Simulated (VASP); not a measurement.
VASP runs on Ru2SrAs2 (space group I4/mmm) share one base input (LDA (Ceperley-Alder, Perdew-Zunger), plane waves, VASP's LDA PAW potentials (set 64)) and change the settings named in each case.

File POSCAR:
```
Sr(AsRu)2
1
   -2.0874050000     2.0874050000     5.7004800000
    2.0874050000    -2.0874050000     5.7004800000
    2.0874050000     2.0874050000    -5.7004800000
Sr As Ru
1 2 2
Direct
  0.0000000000   0.0000000000   0.0000000000
  0.6432200000   0.6432200000   0.0000000000
  0.3567800000   0.3567800000   0.0000000000
  0.2500000000   0.7500000000   0.5000000000
  0.7500000000   0.2500000000   0.5000000000
```

### KPOINTS
```
Automatic
0
G
6 6 6
0 0 0
```

INCAR:
```
SYSTEM = Sr(AsRu)2
PREC = Accurate
ENCUT = 300
EDIFF = 1E-6
NELM = 100
ALGO = Normal
LREAL = .FALSE.
LASPH = .TRUE.
ISMEAR = 0
SIGMA = 0.05
LMAXMIX = 4
LWAVE = .FALSE.
LCHARG = .FALSE.
ISIF = 2
```

POTCAR, in this order: Sr_sv As Ru_pv (LDA.64 set). Program: vasp_std.

```csv
change,E(σ→0) (eV/atom),pressure (GPa),largest force (eV/Å),−TS (eV)
base run,-7.4889,-5.27,0.094,-0.0026
"GGA = PS, POTCAR Sr_sv As Ru_pv (PBE.64 set)",-7.1412,-2.44,0.101,-0.0026
"GGA_COMPAT = .FALSE., LNONCOLLINEAR = .TRUE., LSORBIT = .TRUE., MAGMOM = 0.0 0.0 0.0 0.0 0.0 0.0 0.0 0.0 0.0 0.0 0.0 0.0 0.0 0.0 0.0, program vasp_ncl",-7.5677,-5.22,0.082,-0.0026
KPOINTS 5×5×5 Γ-centred mesh,-7.4833,-5.19,0.064,-0.0044
```
 Energies of different potentials or functionals have different zeros.  At 300 eV the pressure can carry a Pulay error. The change of k-mesh moves the largest force and the pressure more than spin–orbit coupling does, so the spin–orbit shifts of these two aren't resolved here. The largest forces act on the As atoms along c, and with GGA = PS they point the opposite way to the base run's, though their size is similar.

Left out are runs that ran out of time, are held back, or changed the cell or the kind of run, fixed moments of cells without a moment, rows past the twelfth, gaps on odd meshes, pressures of charged cells and columns that move by less than the noise.

The structure comes from a computed database's Ru2SrAs2 entry (I4/mmm); how it stands against other phases isn't given here. The cell was not relaxed at this level, forces remain on its atoms.
